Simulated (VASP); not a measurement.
OSZICAR of a VASP run on Cd$_{31}$ZnTe$_{32}$:

**OSZICAR**
```
       N       E                     dE             d eps       ncg     rms          rms(c)
DAV:   1     0.484666751511E+04    0.48467E+04   -0.24342E+05   692   0.128E+03
DAV:   2     0.290327581484E+03   -0.45563E+04   -0.43543E+04   764   0.355E+02
DAV:   3    -0.141879232653E+03   -0.43221E+03   -0.42610E+03   782   0.112E+02
DAV:   4    -0.154979949725E+03   -0.13101E+02   -0.13031E+02   768   0.179E+01
DAV:   5    -0.155332632114E+03   -0.35268E+00   -0.35253E+00   808   0.285E+00    0.311E+01
RMM:   6    -0.147750995291E+03    0.75816E+01   -0.17902E+01   692   0.644E+00    0.236E+01
RMM:   7    -0.147386188748E+03    0.36481E+00   -0.95026E+00   692   0.313E+00    0.603E+00
RMM:   8    -0.147315160166E+03    0.71029E-01   -0.65993E-01   692   0.144E+00    0.243E+00
RMM:   9    -0.147302111512E+03    0.13049E-01   -0.11163E-01   692   0.497E-01    0.860E-01
RMM:  10    -0.147303551502E+03   -0.14400E-02   -0.25036E-02   693   0.228E-01    0.298E-01
RMM:  11    -0.147303994354E+03   -0.44285E-03   -0.28710E-03   709   0.914E-02    0.118E-01
RMM:  12    -0.147304328701E+03   -0.33435E-03   -0.93289E-04   692   0.523E-02    0.399E-02
RMM:  13    -0.147304343582E+03   -0.14881E-04   -0.23897E-04   602   0.221E-02    0.432E-02
RMM:  14    -0.147304349642E+03   -0.60599E-05   -0.26594E-05   469   0.823E-03
   1 F= -.14730435E+03 E0= -.14730435E+03  d E =-.147304E+03
       N       E                     dE             d eps       ncg     rms          rms(c)
DAV:   1    -0.147354571211E+03   -0.50228E-01   -0.33593E+00   728   0.278E+00    0.620E-01
RMM:   2    -0.147361534816E+03   -0.69636E-02   -0.80050E-02   692   0.343E-01    0.173E-01
RMM:   3    -0.147362249845E+03   -0.71503E-03   -0.89922E-03   693   0.133E-01    0.122E-01
RMM:   4    -0.147362328173E+03   -0.78328E-04   -0.16946E-03   696   0.552E-02    0.814E-02
RMM:   5    -0.147362342514E+03   -0.14341E-04   -0.27299E-04   632   0.250E-02    0.214E-02
RMM:   6    -0.147362348153E+03   -0.56392E-05   -0.67200E-05   532   0.117E-02
   2 F= -.14736235E+03 E0= -.14736235E+03  d E =-.579985E-01
       N       E                     dE             d eps       ncg     rms          rms(c)
DAV:   1    -0.147396725449E+03   -0.34383E-01   -0.16270E+01   692   0.606E+00    0.146E+00
RMM:   2    -0.147430265460E+03   -0.33540E-01   -0.38675E-01   692   0.745E-01    0.379E-01
RMM:   3    -0.147433990628E+03   -0.37252E-02   -0.46223E-02   696   0.288E-01    0.310E-01
RMM:   4    -0.147434129400E+03   -0.13877E-03   -0.55515E-03   695   0.113E-01    0.195E-01
RMM:   5    -0.147434191358E+03   -0.61958E-04   -0.15156E-03   694   0.578E-02    0.318E-02
RMM:   6    -0.147434212951E+03   -0.21593E-04   -0.33012E-04   634   0.256E-02    0.197E-02
RMM:   7    -0.147434216172E+03   -0.32207E-05   -0.70247E-05   516   0.118E-02
   3 F= -.14743422E+03 E0= -.14743422E+03  d E =-.129867E+00
       N       E                     dE             d eps       ncg     rms          rms(c)
DAV:   1    -0.147434430476E+03   -0.21752E-03   -0.29122E+00   720   0.252E+00    0.609E-01
RMM:   2    -0.147440658639E+03   -0.62282E-02   -0.71512E-02   692   0.318E-01    0.169E-01
RMM:   3    -0.147441264691E+03   -0.60605E-03   -0.79537E-03   692   0.124E-01    0.113E-01
RMM:   4    -0.147441339091E+03   -0.74400E-04   -0.15465E-03   692   0.520E-02    0.853E-02
RMM:   5    -0.147441349082E+03   -0.99913E-05   -0.23814E-04   620   0.236E-02    0.273E-02
RMM:   6    -0.147441355241E+03   -0.61589E-05   -0.59572E-05   512   0.113E-02
   4 F= -.14744136E+03 E0= -.14744136E+03  d E =-.137006E+00
       N       E                     dE             d eps       ncg     rms          rms(c)
DAV:   1    -0.147450219636E+03   -0.88706E-02   -0.12592E+01   728   0.548E+00    0.550E-01
RMM:   2    -0.147456704072E+03   -0.64844E-02   -0.76305E-02   692   0.483E-01    0.143E-01
RMM:   3    -0.147457609359E+03   -0.90529E-03   -0.10504E-02   692   0.182E-01    0.115E-01
RMM:   4    -0.147457609931E+03   -0.57173E-06   -0.15981E-03   696   0.695E-02    0.825E-02
RMM:   5    -0.147457604781E+03    0.51499E-05   -0.46627E-04   694   0.360E-02    0.218E-02
RMM:   6    -0.147457609124E+03   -0.43428E-05   -0.75327E-05   568   0.132E-02
   5 F= -.14745761E+03 E0= -.14745761E+03  d E =-.162539E-01
       N       E                     dE             d eps       ncg     rms          rms(c)
DAV:   1    -0.147460193282E+03   -0.25885E-02   -0.58947E+00   712   0.374E+00    0.371E-01
RMM:   2    -0.147463230740E+03   -0.30375E-02   -0.35584E-02   692   0.328E-01    0.977E-02
RMM:   3    -0.147463653216E+03   -0.42248E-03   -0.48872E-03   692   0.124E-01    0.809E-02
RMM:   4    -0.147463651622E+03    0.15938E-05   -0.74284E-04   696   0.472E-02    0.569E-02
RMM:   5    -0.147463651242E+03    0.38033E-06   -0.21732E-04   686   0.245E-02    0.150E-02
RMM:   6    -0.147463653091E+03   -0.18494E-05   -0.37482E-05   473   0.923E-03
   6 F= -.14746365E+03 E0= -.14746365E+03  d E =-.222979E-01
       N       E                     dE             d eps       ncg     rms          rms(c)
DAV:   1    -0.147451444578E+03    0.12207E-01   -0.23585E+01   712   0.749E+00    0.758E-01
RMM:   2    -0.147463590279E+03   -0.12146E-01   -0.14262E-01   692   0.664E-01    0.200E-01
RMM:   3    -0.147465273475E+03   -0.16832E-02   -0.19582E-02   692   0.250E-01    0.159E-01
RMM:   4    -0.147465272641E+03    0.83371E-06   -0.29229E-03   695   0.956E-02    0.115E-01
RMM:   5    -0.147465264998E+03    0.76431E-05   -0.93984E-04   694   0.509E-02    0.304E-02
RMM:   6    -0.147465272899E+03   -0.79009E-05   -0.15217E-04   653   0.186E-02    0.209E-02
RMM:   7    -0.147465275258E+03   -0.23594E-05   -0.42216E-05   495   0.987E-03
   7 F= -.14746528E+03 E0= -.14746528E+03  d E =-.239200E-01
       N       E                     dE             d eps       ncg     rms          rms(c)
DAV:   1    -0.147463682881E+03    0.15900E-02   -0.44475E+00   712   0.328E+00    0.328E-01
RMM:   2    -0.147465953491E+03   -0.22706E-02   -0.26807E-02   692   0.287E-01    0.880E-02
RMM:   3    -0.147466266739E+03   -0.31325E-03   -0.36821E-03   692   0.108E-01    0.666E-02
RMM:   4    -0.147466265626E+03    0.11135E-05   -0.55683E-04   696   0.412E-02    0.478E-02
RMM:   5    -0.147466264307E+03    0.13181E-05   -0.16253E-04   684   0.211E-02    0.131E-02
RMM:   6    -0.147466265830E+03   -0.15225E-05   -0.25143E-05   445   0.774E-03
   8 F= -.14746627E+03 E0= -.14746627E+03  d E =-.249106E-01
       N       E                     dE             d eps       ncg     rms          rms(c)
DAV:   1    -0.147468412156E+03   -0.21478E-02   -0.35045E+00   712   0.293E+00    0.415E-01
RMM:   2    -0.147470907926E+03   -0.24958E-02   -0.29252E-02   692   0.291E-01    0.100E-01
RMM:   3    -0.147471260209E+03   -0.35228E-03   -0.39662E-03   692   0.111E-01    0.811E-02
RMM:   4    -0.147471275922E+03   -0.15713E-04   -0.60269E-04   695   0.430E-02    0.548E-02
RMM:   5    -0.147471281535E+03   -0.56129E-05   -0.17433E-04   682   0.221E-02    0.106E-02
RMM:   6    -0.147471283463E+03   -0.19283E-05   -0.36555E-05   471   0.893E-03
   9 F= -.14747128E+03 E0= -.14747128E+03  d E =-.501763E-02
       N       E                     dE             d eps       ncg     rms          rms(c)
DAV:   1    -0.147471282188E+03   -0.65359E-06   -0.13707E+00   728   0.184E+00    0.257E-01
RMM:   2    -0.147472268772E+03   -0.98658E-03   -0.11489E-02   692   0.183E-01    0.625E-02
RMM:   3    -0.147472407915E+03   -0.13914E-03   -0.15555E-03   692   0.699E-02    0.529E-02
RMM:   4    -0.147472414036E+03   -0.61215E-05   -0.23653E-04   688   0.270E-02    0.353E-02
RMM:   5    -0.147472416611E+03   -0.25748E-05   -0.69839E-05   577   0.141E-02
  10 F= -.14747242E+03 E0= -.14747242E+03  d E =-.615078E-02
```

### Question
Which electronic solver shows in the log?

### Answer
It is blocked Davidson (ALGO = Normal, or the opening steps of other solvers) and then RMM-DIIS (ALGO = Fast or VeryFast). The INCAR had ALGO = Fast.

### Question
Can the final energy be trusted as converged?

### Answer
The run converged. It stopped with EDIFF = 1E-5, NELM = 100, NSW = 60 and EDIFFG = -0.03 after 10 ionic steps (PBE GGA, plane waves, VASP's PBE PAW potentials (set 64)). The cell is charged, with a uniform compensating background. The supercell is sampled at Γ alone, which is coarse: total energies, pressure and levels can be off, energies of defects by several tenths of an eV.

The cell is a supercell with a defect, built from CdTe (zinc blende): Zn_Cd, charge -2. Zn has the same valence as the Cd it replaces, so the two extra electrons fill the bottom of the conduction band, not a defect level, and the energy isn't that of a true localised charge state. The run is not spin-polarised, so no state with unpaired spins was tried.
